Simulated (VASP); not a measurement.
Method: PBE GGA, VASP's PBE PAW potentials (set 64) (plane waves; VASP).

VASP input:

**KPOINTS**
```
kpoints
0
G
  6 6 6
```

### POSCAR
```
Mg2Ge
3.2195140
  0.0000000000   0.9950249380   1.0000000626
  1.0000000626   0.0000000000   1.0000000626
  1.0000000626   0.9950249380   0.0000000000
Mg Ge
2 1
Cartesian
  0.5000000313   0.4975124690   0.5000000313
  1.5000000940   1.4925374069   1.5000000940
  0.0000000000   0.9950249380   1.0000000626
```

INCAR:
```
# general
SYSTEM  = Mg2Ge
PREC    = Accurate
ENCUT   = 480
LREAL   = F
LASPH   = T

# electronic loop
EDIFF   = 1E-7   # SCF stop (eV)
NELM    = 100
ALGO    = Normal
LMAXMIX = 4   # l cut-off of mixed one-centre charges

# smearing
ISMEAR  = 0
SIGMA   = 0.05   # width (eV)

# functional
GGA     = PE   # PBE

# ions
ISIF    = 2   # forces and stress, cell fixed

# output
LWAVE   = F
LCHARG  = F
```

POTCAR, in this order: Mg Ge_d (PBE.64 set). Program: vasp_std.

The run wrote:

OSZICAR:
```
       N       E                     dE             d eps       ncg     rms          rms(c)
DAV:   1     0.765084289163E+02    0.76508E+02   -0.87431E+03   810   0.212E+03
DAV:   2     0.939516605562E+00   -0.75569E+02   -0.72970E+02   815   0.411E+02
DAV:   3    -0.854202369585E+01   -0.94815E+01   -0.94216E+01   955   0.993E+01
DAV:   4    -0.881775943935E+01   -0.27574E+00   -0.27565E+00   905   0.175E+01
DAV:   5    -0.882408636623E+01   -0.63269E-02   -0.63264E-02   985   0.290E+00    0.323E+00
DAV:   6    -0.841643267403E+01    0.40765E+00   -0.58268E-01   975   0.428E+00    0.169E+00
DAV:   7    -0.833404309321E+01    0.82390E-01   -0.29162E-01   970   0.378E+00    0.543E-01
DAV:   8    -0.833510042000E+01   -0.10573E-02   -0.19356E-02   965   0.234E+00    0.125E-01
DAV:   9    -0.833500807539E+01    0.92345E-04   -0.13768E-03   950   0.714E-01    0.268E-02
DAV:  10    -0.833503225888E+01   -0.24183E-04   -0.85522E-05   885   0.831E-02    0.117E-02
DAV:  11    -0.833503858686E+01   -0.63280E-05   -0.15311E-05   900   0.435E-02    0.325E-03
DAV:  12    -0.833503878929E+01   -0.20243E-06   -0.19694E-06   980   0.163E-02    0.126E-03
DAV:  13    -0.833503853470E+01    0.25459E-06   -0.17146E-07   800   0.381E-03    0.431E-04
DAV:  14    -0.833503848060E+01    0.54102E-07   -0.12719E-08   555   0.131E-03
   1 F= -.83350385E+01 E0= -.83349997E+01  d E =-.776410E-04
```

File OUTCAR:
```
------------------------ aborting loop because EDIFF is reached ----------------------------------------
  FORCE on cell =-STRESS in cart. coord.  units (eV):
  Direction    XX          YY          ZZ          XY          YZ          ZX
  --------------------------------------------------------------------------------------
  Total       -0.2317616     -0.0550935     -0.2317616      0.0000000      0.0000000      0.0000000
  in kB       -5.5913556     -1.3291558     -5.5913556      0.0000000      0.0000000      0.0000000
  external PRESSURE =      -4.1706224 kB  Pullay stress =       0.0000000 kB
  volume of cell :       66.41
      direct lattice vectors                 reciprocal lattice vectors
     0.000000000  3.203496718  3.219514202    -0.155302934  0.156079448  0.155302934
     3.219514202  0.000000000  3.219514202     0.155302934 -0.156079448  0.155302934
     3.219514202  3.203496718  0.000000000     0.155302934  0.156079448 -0.155302934
  FREE ENERGIE OF THE ION-ELECTRON SYSTEM (eV)
  ---------------------------------------------------
  free  energy   TOTEN  =        -8.3350384806 eV

  energy  without entropy=       -8.3349608396  energy(sigma->0) =       -8.33499966
```
(Selected blocks of OUTCAR.)

**OUTCAR**
```
 val. band max:        3.4256300236   @ k =   0.0000   0.0000   0.0000

 cond. band min:       3.5543005458   @ k =   0.5000   0.0000   0.5000


 Fermi energy:         3.4896704683

 k-point     1 :       0.0000    0.0000    0.0000
  band No.  band energies     occupation
      1     -20.2824      2.00000
      2     -20.2814      2.00000
      3     -20.2814      2.00000
      4     -20.2652      2.00000
      5     -20.2642      2.00000
      6      -6.2466      2.00000
      7       3.4035      1.98523
      8       3.4035      1.98523
      9       3.4256      1.92991
     10       4.3332      0.00000
     11       6.1599      0.00000
     12       6.1899      0.00000
     13       6.1899      0.00000

 k-point     2 :       0.1667    0.0000    0.0000
  band No.  band energies     occupation
      1     -20.2821      2.00000
      2     -20.2813      2.00000
      3     -20.2812      2.00000
      4     -20.2651      2.00000
      5     -20.2641      2.00000
      6      -6.0245      2.00000
      7       1.4981      2.00000
      8       3.1502      2.00000
      9       3.1705      2.00000
     10       4.9345      0.00000
     11       6.5776      0.00000
     12       6.5873      0.00000
     13       7.0683      0.00000

 k-point     3 :       0.3333    0.0000    0.0000
  band No.  band energies     occupation
      1     -20.2819      2.00000
      2     -20.2810      2.00000
      3     -20.2807      2.00000
      4     -20.2650      2.00000
      5     -20.2640      2.00000
      6      -5.4552      2.00000
      7      -0.4800      2.00000
      8       2.7989      2.00000
      9       2.8283      2.00000
     10       4.5078      0.00000
     11       6.3925      0.00000
     12       6.4218      0.00000
     13       8.4482      0.00000

 k-point     4 :       0.5000    0.0000    0.0000
  band No.  band energies     occupation
      1     -20.2817      2.00000
      2     -20.2808      2.00000
      3     -20.2804      2.00000
...
```

The compound is Mg2Ge in the antifluorite structure. This cell was strained or had an atom moved on purpose.
